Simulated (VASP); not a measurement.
Computed with PW91 GGA, VASP's PBE PAW potentials (set 64) (plane waves; VASP).

VASP ran on this input.

POSCAR:
```
Gd
1
    1.8150000000    -3.1436720000     0.0000000000
    1.8150000000     3.1436720000     0.0000000000
    0.0000000000     0.0000000000     5.7800000000
Gd
2
Direct
  0.3333330000   0.6666670000   0.2500000000
  0.6666670000   0.3333330000   0.7500000000
```

File KPOINTS:
```
Automatic mesh
0
Gamma
10 10 6
0 0 0
```

INCAR:
```
SYSTEM = Gd
PREC = Accurate
ENCUT = 520
EDIFF = 1E-6
NELM = 100
ALGO = Normal
LREAL = .FALSE.
LASPH = .TRUE.
ISMEAR = 1
SIGMA = 0.1
GGA = 91
LMAXMIX = 6
LWAVE = .FALSE.
LCHARG = .FALSE.
IBRION = 2
ISIF = 3
NSW = 60
EDIFFG = -0.01
```

POTCAR, in this order: Gd_3 (PBE.64 set). Program: vasp_std.

The run wrote:

**OSZICAR**
```
       N       E                     dE             d eps       ncg     rms          rms(c)
DAV:   1     0.381739607423E+02    0.38174E+02   -0.88416E+03  1456   0.122E+03
DAV:   2    -0.737536746268E+01   -0.45549E+02   -0.44560E+02  1581   0.232E+02
DAV:   3    -0.915861707374E+01   -0.17832E+01   -0.16587E+01  1950   0.272E+01
DAV:   4    -0.919334786282E+01   -0.34731E-01   -0.34387E-01  1842   0.383E+00
DAV:   5    -0.919426455414E+01   -0.91669E-03   -0.91680E-03  2153   0.458E-01    0.221E+01
DAV:   6    -0.919180284414E+01    0.24617E-02   -0.26818E-02  1641   0.130E+00    0.133E+01
DAV:   7    -0.920093622387E+01   -0.91334E-02   -0.47734E-02  1561   0.174E+00    0.234E-01
DAV:   8    -0.920053536674E+01    0.40086E-03   -0.29185E-03  1691   0.400E-01    0.555E-02
DAV:   9    -0.920055508953E+01   -0.19723E-04   -0.22854E-04  2049   0.110E-01    0.348E-02
DAV:  10    -0.920055054216E+01    0.45474E-05   -0.35040E-05  1696   0.426E-02    0.401E-02
DAV:  11    -0.920055193914E+01   -0.13970E-05   -0.61357E-06  1671   0.174E-02    0.262E-03
DAV:  12    -0.920055197521E+01   -0.36078E-07   -0.20275E-07   908   0.355E-03
   1 F= -.92005520E+01 E0= -.92010502E+01  d E =-.920055E+01
       N       E                     dE             d eps       ncg     rms          rms(c)
DAV:   1    -0.921183912910E+01   -0.11287E-01   -0.30498E-01  1456   0.414E+00    0.571E-01
DAV:   2    -0.920547254138E+01    0.63666E-02   -0.11123E-02  1566   0.831E-01    0.252E-01
DAV:   3    -0.920261247871E+01    0.28601E-02   -0.48269E-03  1556   0.531E-01    0.966E-02
DAV:   4    -0.920250144875E+01    0.11103E-03   -0.70829E-04  1885   0.202E-01    0.707E-02
DAV:   5    -0.920251422749E+01   -0.12779E-04   -0.54365E-05  1842   0.465E-02    0.100E-02
DAV:   6    -0.920251383782E+01    0.38967E-06   -0.51408E-06  1928   0.151E-02
   2 F= -.92025138E+01 E0= -.92032181E+01  d E =-.196186E-02
       N       E                     dE             d eps       ncg     rms          rms(c)
DAV:   1    -0.920296558634E+01   -0.45136E-03   -0.12908E-02  1456   0.852E-01    0.119E-01
DAV:   2    -0.920269646030E+01    0.26913E-03   -0.47171E-04  1566   0.171E-01    0.520E-02
DAV:   3    -0.920257547062E+01    0.12099E-03   -0.20136E-04  1551   0.108E-01    0.202E-02
DAV:   4    -0.920257110020E+01    0.43704E-05   -0.30802E-05  1877   0.422E-02    0.146E-02
DAV:   5    -0.920257298490E+01   -0.18847E-05   -0.22574E-06  1333   0.966E-03    0.198E-03
DAV:   6    -0.920257302041E+01   -0.35511E-07   -0.22004E-07   753   0.322E-03
   3 F= -.92025730E+01 E0= -.92032945E+01  d E =-.202105E-02
       N       E                     dE             d eps       ncg     rms          rms(c)
DAV:   1    -0.920466758005E+01   -0.20946E-02   -0.64062E-02  1456   0.188E+00    0.216E-01
DAV:   2    -0.920348096469E+01    0.11866E-02   -0.18701E-03  1616   0.342E-01    0.113E-01
DAV:   3    -0.920298363810E+01    0.49733E-03   -0.72433E-04  1728   0.202E-01    0.490E-02
DAV:   4    -0.920295365461E+01    0.29983E-04   -0.13578E-04  2082   0.861E-02    0.303E-02
DAV:   5    -0.920295112129E+01    0.25333E-05   -0.88229E-06  1924   0.193E-02    0.496E-03
DAV:   6    -0.920295145045E+01   -0.32915E-06   -0.67652E-07   793   0.607E-03
   4 F= -.92029515E+01 E0= -.92037228E+01  d E =-.378430E-03
       N       E                     dE             d eps       ncg     rms          rms(c)
DAV:   1    -0.920325176297E+01   -0.30064E-03   -0.10084E-02  1456   0.747E-01    0.869E-02
DAV:   2    -0.920306647829E+01    0.18528E-03   -0.29188E-04  1631   0.135E-01    0.444E-02
DAV:   3    -0.920298903897E+01    0.77439E-04   -0.11306E-04  1723   0.795E-02    0.194E-02
DAV:   4    -0.920298397833E+01    0.50606E-05   -0.21215E-05  2079   0.339E-02    0.120E-02
DAV:   5    -0.920298282201E+01    0.11563E-05   -0.12122E-06   911   0.759E-03    0.180E-03
DAV:   6    -0.920298300180E+01   -0.17980E-06   -0.16290E-07   728   0.302E-03
   5 F= -.92029830E+01 E0= -.92037554E+01  d E =-.409981E-03
```

### OUTCAR
```
------------------------ aborting loop because EDIFF is reached ----------------------------------------
  FORCE on cell =-STRESS in cart. coord.  units (eV):
  Direction    XX          YY          ZZ          XY          YZ          ZX
  --------------------------------------------------------------------------------------
  Total       -0.0011663     -0.0011663     -0.0016404      0.0000000      0.0000000      0.0000000
  in kB       -0.0285180     -0.0285180     -0.0401110      0.0000000      0.0000000      0.0000000
  external PRESSURE =      -0.0323823 kB  Pullay stress =       0.0000000 kB
  volume of cell :       65.52
      direct lattice vectors                 reciprocal lattice vectors
     1.821067672 -3.154181514 -0.000000000     0.274564206 -0.158519729 -0.000000000
     1.821067672  3.154181514 -0.000000000     0.274564206  0.158519729 -0.000000000
     0.000000000 -0.000000000  5.703523791     0.000000000  0.000000000  0.175330206
 POSITION                                       TOTAL-FORCE (eV/Angst)
 -----------------------------------------------------------------------------------
      1.82107      1.05140      1.42588        -0.000000     -0.000000      0.000000
      1.82107     -1.05140      4.27764         0.000000      0.000000      0.000000
 -----------------------------------------------------------------------------------
    total drift:                                0.000000      0.000115     -0.000010
  FREE ENERGIE OF THE ION-ELECTRON SYSTEM (eV)
  ---------------------------------------------------
  free  energy   TOTEN  =        -9.2029830018 eV

  energy  without entropy=       -9.2053001898  energy(sigma->0) =       -9.20375540

 reached required accuracy - stopping structural energy minimisation
```
(Selected blocks of OUTCAR.)

**CONTCAR**
```
Gd
   1.00000000000000
     1.8210676722728061   -3.1541815144982959   -0.0000000000000000
     1.8210676722728061    3.1541815144982959   -0.0000000000000000
     0.0000000000000000   -0.0000000000000000    5.7035237910785295
  Gd
     2
Direct
     0.3333330000000032    0.6666669999999968    0.2500000000000000
     0.6666669999999968    0.3333330000000032    0.7500000000000000
```

The 4f electrons are frozen in the core of the lanthanide potential, so the 4f levels and their magnetism are missing. The valence electrons were run without spin polarisation too, whereas real Gd is a ferromagnetic metal at low temperature.

The crystal is elemental Gd in the hcp structure. This run relaxes it. Symmetry was kept, so distortions that lower it aren't found.
